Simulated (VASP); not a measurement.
Method: PBEsol GGA, VASP's PBE PAW potentials (set 64) (plane waves; VASP).

A VASP calculation is set up with these files.

### INCAR
```
SYSTEM = MoSe2
PREC = Accurate; ENCUT = 400; LREAL = F
LASPH = T
EDIFF = 1E-7; NELM = 100; ALGO = Normal
LMAXMIX = 4
ISMEAR = -5
GGA = PS
ISIF = 2
LWAVE = F; LCHARG = T; LORBIT = 11
NEDOS = 601
LEFG = T
```

KPOINTS:
```
Automatic mesh
0
Gamma
9 9 2
0 0 0
```

**POSCAR**
```
MoSe2
1
    1.6342173944    -2.8305479709     0.0000000000
    1.6342173944     2.8305479709     0.0000000000
   -0.0000000000    -0.0000000000    12.9409767279
Mo Se
2 4
Direct
  0.3333330000   0.6666670000   0.2500000000
  0.6666670000   0.3333330000   0.7500000000
  0.3333330000   0.6666670000   0.8788254749
  0.6666670000   0.3333330000   0.3788254749
  0.6666670000   0.3333330000   0.1211745251
  0.3333330000   0.6666670000   0.6211745251
```

POTCAR, in this order: Mo_sv Se (PBE.64 set). Program: vasp_std.

What VASP printed:

File OSZICAR:
```
       N       E                     dE             d eps       ncg     rms          rms(c)
DAV:   1     0.370268537619E+03    0.37027E+03   -0.25481E+04  1736   0.127E+03
DAV:   2    -0.253375267792E+02   -0.39561E+03   -0.38616E+03  1883   0.345E+02
DAV:   3    -0.449907380344E+02   -0.19653E+02   -0.19534E+02  1917   0.673E+01
DAV:   4    -0.453576524904E+02   -0.36691E+00   -0.36596E+00  1817   0.890E+00
DAV:   5    -0.453662697315E+02   -0.86172E-02   -0.86122E-02  2012   0.117E+00    0.273E+01
DAV:   6    -0.439871189640E+02    0.13792E+01   -0.16041E+01  1650   0.207E+01    0.765E+00
DAV:   7    -0.436356129413E+02    0.35151E+00   -0.10247E+01  1640   0.143E+01    0.712E+00
DAV:   8    -0.432578949226E+02    0.37772E+00   -0.16587E+00  1852   0.651E+00    0.176E+00
DAV:   9    -0.432601003804E+02   -0.22055E-02   -0.14253E-01  1971   0.179E+00    0.976E-01
DAV:  10    -0.432552576703E+02    0.48427E-02   -0.33283E-02  1847   0.103E+00    0.122E-01
DAV:  11    -0.432553894485E+02   -0.13178E-03   -0.98951E-04  1791   0.171E-01    0.581E-02
DAV:  12    -0.432553564000E+02    0.33049E-04   -0.24351E-04  1912   0.844E-02    0.143E-02
DAV:  13    -0.432553623945E+02   -0.59945E-05   -0.37553E-05  1754   0.332E-02    0.133E-02
DAV:  14    -0.432553622451E+02    0.14943E-06   -0.59809E-06  1829   0.138E-02    0.226E-03
DAV:  15    -0.432553622967E+02   -0.51603E-07   -0.33015E-07  1586   0.235E-03
   1 F= -.43255362E+02 E0= -.43255362E+02  d E =0.000000E+00
```

OUTCAR:
```
------------------------ aborting loop because EDIFF is reached ----------------------------------------
  FORCE on cell =-STRESS in cart. coord.  units (eV):
  Direction    XX          YY          ZZ          XY          YZ          ZX
  --------------------------------------------------------------------------------------
  Total        0.0150182      0.0150182      0.0929117      0.0000000      0.0000000      0.0000000
  in kB        0.2009796      0.2009796      1.2433790      0.0000000      0.0000000      0.0000000
  external PRESSURE =       0.5484461 kB  Pullay stress =       0.0000000 kB
  volume of cell :      119.72
      direct lattice vectors                 reciprocal lattice vectors
     1.634217394 -2.830547971  0.000000000     0.305956846 -0.176644242  0.000000000
     1.634217394  2.830547971  0.000000000     0.305956846  0.176644242  0.000000000
     0.000000000  0.000000000 12.940976728     0.000000000  0.000000000  0.077273920
  FREE ENERGIE OF THE ION-ELECTRON SYSTEM (eV)
  ---------------------------------------------------
  free  energy   TOTEN  =       -43.2553622967 eV

  energy  without entropy=      -43.2553622967  energy(sigma->0) =      -43.25536230

 total charge

# of ion       s       p       d       tot
------------------------------------------
    1        2.280   6.192   3.976  12.448
    2        2.280   6.192   3.976  12.448
    3        1.480   2.323   0.067   3.871
    4        1.480   2.323   0.067   3.871
    5        1.480   2.323   0.067   3.871
    6        1.480   2.323   0.067   3.871
--------------------------------------------------
tot         10.480  21.677   8.222  40.379

 Electric field gradients after diagonalization (V/A^2)
 (convention: |V_zz| > |V_xx| > |V_yy|)
----------------------------------------------------------------------
 ion       V_xx      V_yy      V_zz     asymmetry (V_yy - V_xx)/ V_zz
----------------------------------------------------------------------
   1      35.471    35.466   -70.937       0.000
   2      35.471    35.466   -70.937       0.000
   3      47.083    47.083   -94.166       0.000
   4      47.083    47.083   -94.166       0.000
   5      47.083    47.083   -94.166       0.000
   6      47.083    47.083   -94.166       0.000
```
(Selected blocks of OUTCAR.)

### OUTCAR
```
 val. band max:        6.4130560454   @ k =   0.0000   0.0000   0.0000

 cond. band min:       7.3277085691   @ k =   0.2222   0.1111   0.0000


 Fermi energy:         6.4774930642

 k-point     1 :       0.0000    0.0000    0.0000
  band No.  band energies     occupation
      1     -54.6252      2.00000
      2     -54.6252      2.00000
      3     -28.8415      2.00000
      4     -28.8413      2.00000
      5     -28.6255      2.00000
      6     -28.6255      2.00000
      7     -28.6254      2.00000
      8     -28.6254      2.00000
      9      -8.4820      2.00000
     10      -8.1875      2.00000
     11      -7.5203      2.00000
     12      -7.0764      2.00000
     13      -0.1254      2.00000
     14       1.0261      2.00000
     15       2.9589      2.00000
     16       3.9080      2.00000
     17       3.9080      2.00000
     18       3.9231      2.00000
     19       3.9231      2.00000
     20       4.9169      2.00000
     21       4.9170      2.00000
     22       4.9629      2.00000
     23       4.9630      2.00000
     24       5.2530      2.00000
     25       5.6062      2.00000
     26       6.4131      2.00000
     27       8.9907      0.00000
     28       8.9908      0.00000
     29       9.0590      0.00000
     30       9.0594      0.00000
     31       9.1759      0.00000

 k-point     2 :       0.1111   -0.0000    0.0000
  band No.  band energies     occupation
      1     -54.6220      2.00000
      2     -54.6220      2.00000
      3     -28.8342      2.00000
      4     -28.8338      2.00000
      5     -28.6599      2.00000
      6     -28.6598      2.00000
      7     -28.6333      2.00000
      8     -28.6331      2.00000
      9      -8.3042      2.00000
     10      -8.0134      2.00000
     11      -7.4138      2.00000
     12      -6.9894      2.00000
     13       0.0892      2.00000
     14       1.2361      2.00000
     15       2.7656      2.00000
     16       3.4585      2.00000
     17       3.4957      2.00000
...
```

Without a dispersion term in the relaxation, distances and binding between the weakly bound layers, chains or molecules are unreliable, and so is what depends on them.

The compound is MoSe2 in the 2H layered structure. It was relaxed first.
